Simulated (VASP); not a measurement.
Wanted: the native input for a VASP 6.6.1 run.

```
Task                   : single point
Functional             : PBEsol
Dispersion             : D4
Potentials or basis    : VASP PAW PBE potentials, release 64 (Li_sv, Ni, P)
Cutoff                 : 520 eV
k mesh                 : 7 × 7 × 7
Occupations            : gaussian, width 0.05 eV
Spin                   : collinear spin, ferromagnetic start
Starting moments       : [0.0, 1.0, 0.0] μB
Hubbard terms          : Ni d U = 1 eV
Further INCAR settings : ALGO = Normal; EDIFF = 1e-07
```

The structure of LiNiP lies in POSCAR:

```
LiNiP
5.1367
   -0.495426441100      0.571192983822      0.654430860280
    0.475150583059     -0.535146300154      0.608352444176
    0.491727957638      0.531902194016     -0.623575447272
Li Ni P
1 1 1
Direct
    0.5000000000      0.0000000000      0.5000000000
    0.0000000000      0.0000000000      0.0000000000
    0.0000000000      0.5000000000      0.5000000000
```

The cell was built by a generator and needn't be a form met in nature.

The cell isn't the ideal one: cell strained at random at fixed volume.

These files were run (other wordings do the same):

INCAR

```
PREC = Accurate
ENCUT = 520
EDIFF = 1E-7
ISMEAR = 0
SIGMA = 0.05
LREAL = F
LASPH = T
NELM = 120
ALGO = Normal
ISIF = 2
LWAVE = F
LCHARG = F
ISPIN = 2
MAGMOM = 0 1 0
LORBIT = 11
LMAXMIX = 4
LDAU = T
LDAUTYPE = 2
LDAUL = -1 2 -1
LDAUU = 0 1 0
LDAUJ = 0 0 0
LDAUPRINT = 1
GGA = PS
IVDW = 13
```

KPOINTS

```
Automatic mesh
0
Gamma
  7 7 7
```

Potentials or basis: VASP PAW PBE potentials, release 64 (Li_sv, Ni, P).

Launch:

```console
$ cat potpaw_PBE.64/Li_sv/POTCAR potpaw_PBE.64/Ni/POTCAR potpaw_PBE.64/P/POTCAR > POTCAR
$ mpirun -np 1 vasp_std > vasp.out
```

Results of the run:

* Band gap on the k mesh: none (metal or under the smearing width)
* Net moment: 0.18 μB per cell
* Site moments: Li +0.00; Ni +0.14; P +0.02 μB
* Valence electrons inside the program's atomic spheres: Li 2.02; Ni 8.93; P 2.33
* Dispersion energy per atom: -0.094 eV

Caveat: the U is typed as a test and isn't derived for this compound.

It took 14 min on 1 thread of Intel(R) Xeon(R) Platinum 8488C (Sapphire Rapids), on a shared host, peak memory 0.57 GiB.
